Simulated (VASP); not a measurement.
## A VASP 6.6.1 single-point calculation on SrO

INCAR

```
LCHARG = .FALSE.
LREAL = .FALSE.
IBRION = -1
ISMEAR = 1
PREC = Accurate
NBANDS = 15
ENCUT = 520
SIGMA = 2
NELM = 70
EDIFF = 1E-7
LWAVE = .FALSE.
LASPH = .TRUE.
ISIF = 2
NSW = 0
GGA = PE
```

KPOINTS

```
KPOINTS created by Atomic Simulation Environment
0
Gamma
8 8 8
0 0 0
```

POSCAR

```
Sr O
 1.0000000000000000
    -0.0288464045000000    2.5768448447000001    2.5768448447000001
     2.5768448447000001   -0.0288464045000000    2.5768448447000001
     2.5768448447000001    2.5768448447000001   -0.0288464045000000
 Sr  O
   1   1
Cartesian
  0.0000000000000000  0.0000000000000000  0.0000000000000000
  2.5624216424499995  2.5624216424499995  2.5624216424499990
```

The recommended PBE PAW datasets give the neutral cell 16 valence electrons.

Command

```
mpirun -np 1 vasp_std
```

Q: Predict the outcome of this run.

A: It converged. Results: gap between bands v and c on the k mesh 3.25 eV; least direct gap on the k mesh 3.36 eV; pressure 0.5 GPa. Band v is the last that the valence electrons fill when counted band by band, and c is the next.

OSZICAR

```
N       E                     dE             d eps       ncg     rms          rms(c)
DAV:   1     0.679511814045E+02    0.67951E+02   -0.85067E+03  1950   0.104E+03
DAV:   2    -0.106967386738E+02   -0.78648E+02   -0.72194E+02  2718   0.219E+02
DAV:   3    -0.138636736393E+02   -0.31669E+01   -0.31469E+01  2431   0.398E+01
DAV:   4    -0.139281537773E+02   -0.64480E-01   -0.64469E-01  2537   0.550E+00
DAV:   5    -0.139298270158E+02   -0.16732E-02   -0.16732E-02  2473   0.690E-01    0.156E+01
DAV:   6    -0.118886955689E+02    0.20411E+01   -0.66794E+00  1992   0.193E+01    0.185E+01
DAV:   7    -0.117492977388E+02    0.13940E+00   -0.29723E-01  2314   0.480E+00    0.108E+01
DAV:   8    -0.117387678143E+02    0.10530E-01   -0.12421E-01  2524   0.350E+00    0.375E-01
DAV:   9    -0.117400372400E+02   -0.12694E-02   -0.58978E-03  2460   0.493E-01    0.230E-01
DAV:  10    -0.117405353406E+02   -0.49810E-03   -0.49521E-04  2118   0.209E-01    0.898E-02
DAV:  11    -0.117406921597E+02   -0.15682E-03   -0.14872E-04  2104   0.892E-02    0.291E-02
DAV:  12    -0.117407098363E+02   -0.17677E-04   -0.32768E-05  2097   0.415E-02    0.317E-02
DAV:  13    -0.117407107925E+02   -0.95613E-06   -0.20164E-06  2167   0.119E-02    0.356E-03
DAV:  14    -0.117407107129E+02    0.79542E-07   -0.93430E-08  2457   0.221E-03
   1 F= -.11740711E+02 E0= -.11902609E+02  d E =0.485696E+00
```

These settings aren't sound, so the numbers aren't properties of the crystal.

The fault: smearing far too wide.

On sound settings PBE gives a gap of 3.25 eV on its mesh and a pressure of 1.1 GPa for the intended cell. This run's energy (σ→0) differs from it by 74 meV an atom.

The VASP run behind this (2 atoms in its input) took 23 s of wall time on one MPI rank of Intel Xeon Platinum 8488C. The host was shared with other jobs, which can slow a run.
